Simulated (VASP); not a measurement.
Calculation: vdW-DF-cx, VASP's PBE PAW potentials (set 64) (plane waves; VASP 6.6.1).

A VASP calculation is set up with these files.

**POSCAR**
```
Be2C
1
    0.0000000000     2.1723358013     2.1723358013
    2.1723358013     0.0000000000     2.1723358013
    2.1723358013     2.1723358013     0.0000000000
Be C
2 1
Direct
  0.2500000000   0.2500000000   0.2500000000
  0.7500000000   0.7500000000   0.7500000000
  0.0000000000   0.0000000000   0.0000000000
```

### INCAR
```
# general
SYSTEM  =Be2C
PREC    =Accurate
ENCUT   =520   # plane-wave cut-off (eV)
LREAL   =.FALSE.   # projection in real space or not
LASPH   =.TRUE.
ICHARG  =11   # fixed density

# electronic loop
EDIFF   =1E-7   # SCF stop (eV)
NELM    =100   # most electronic steps
ALGO    =Normal   # blocked Davidson

# smearing
ISMEAR  =0   # Gaussian
SIGMA   =0.05   # width (eV)

# functional
GGA     =CX
LUSE_VDW=.TRUE.
AGGAC   =0.0

# output
LWAVE   =.FALSE.
LCHARG  =.FALSE.
LORBIT  =11
```

### KPOINTS
```
k-points along high-symmetry lines
15
Line-mode
Reciprocal
  0.000000   0.000000   0.000000 ! GAMMA
  0.500000   0.000000   0.500000 ! X

  0.500000   0.000000   0.500000 ! X
  0.625000   0.250000   0.625000 ! U

  0.375000   0.375000   0.750000 ! K
  0.000000   0.000000   0.000000 ! GAMMA

  0.000000   0.000000   0.000000 ! GAMMA
  0.500000   0.500000   0.500000 ! L

  0.500000   0.500000   0.500000 ! L
  0.500000   0.250000   0.750000 ! W

  0.500000   0.250000   0.750000 ! W
  0.500000   0.000000   0.500000 ! X
```

POTCAR, in this order: Be C (PBE.64 set). Program: vasp_std. Read from the step before: CHGCAR.

The run wrote:

### OSZICAR
```
       N       E                     dE             d eps       ncg     rms          rms(c)
DAV:   1     0.736981871048E+01    0.73698E+01   -0.39931E+03  1472   0.900E+02
DAV:   2    -0.134023432820E+02   -0.20772E+02   -0.19519E+02  2344   0.121E+02
DAV:   3    -0.137437924007E+02   -0.34145E+00   -0.31694E+00  1760   0.151E+01
DAV:   4    -0.137459328605E+02   -0.21405E-02   -0.21405E-02  2312   0.103E+00
DAV:   5    -0.137459353219E+02   -0.24615E-05   -0.24622E-05  1816   0.232E-02
DAV:   6    -0.137459353419E+02   -0.19959E-07   -0.19959E-07  2232   0.173E-03
   1 F= -.13745935E+02 E0= -.13745935E+02  d E =-.284852E-17
```

### OUTCAR
```
 val. band max:        7.6595470694   @ k =   0.0000   0.0000   0.0000

 cond. band min:       8.8081364470   @ k =   0.5000   0.0000   0.5000



 k-point     1 :       0.0000    0.0000    0.0000
  band No.  band energies     occupation
      1      -7.2806      2.00000
      2       7.6595      2.00000
      3       7.6595      2.00000
      4       7.6595      2.00000
      5      11.8506      0.00000
      6      11.8506      0.00000
      7      11.8506      0.00000
      8      14.3292      0.00000

 k-point     2 :       0.0357    0.0000    0.0357
  band No.  band energies     occupation
      1      -7.2536      2.00000
      2       7.5142      2.00000
      3       7.5142      2.00000
      4       7.5629      2.00000
      5      11.8686      0.00000
      6      12.0225      0.00000
      7      12.0225      0.00000
      8      14.3887      0.00000

 k-point     3 :       0.0714    0.0000    0.0714
  band No.  band energies     occupation
      1      -7.1725      2.00000
      2       7.1394      2.00000
      3       7.1394      2.00000
      4       7.2900      2.00000
      5      11.9220      0.00000
      6      12.4763      0.00000
      7      12.4763      0.00000
      8      14.5114      0.00000

 k-point     4 :       0.1071    0.0000    0.1071
  band No.  band energies     occupation
      1      -7.0380      2.00000
      2       6.6441      2.00000
      3       6.6441      2.00000
      4       6.8795      2.00000
      5      12.0085      0.00000
      6      13.1006      0.00000
      7      13.1006      0.00000
      8      14.5201      0.00000

 k-point     5 :       0.1429    0.0000    0.1429
  band No.  band energies     occupation
      1      -6.8512      2.00000
      2       6.1072      2.00000
      3       6.1072      2.00000
      4       6.3721      2.00000
      5      12.1245      0.00000
      6      13.8141      0.00000
      7      13.8141      0.00000
      8      14.1767      0.00000
...
```

The density is held fixed in this step, so its total energy and stress have no physical meaning.

The compound is Be2C in the antifluorite structure. It was relaxed first.
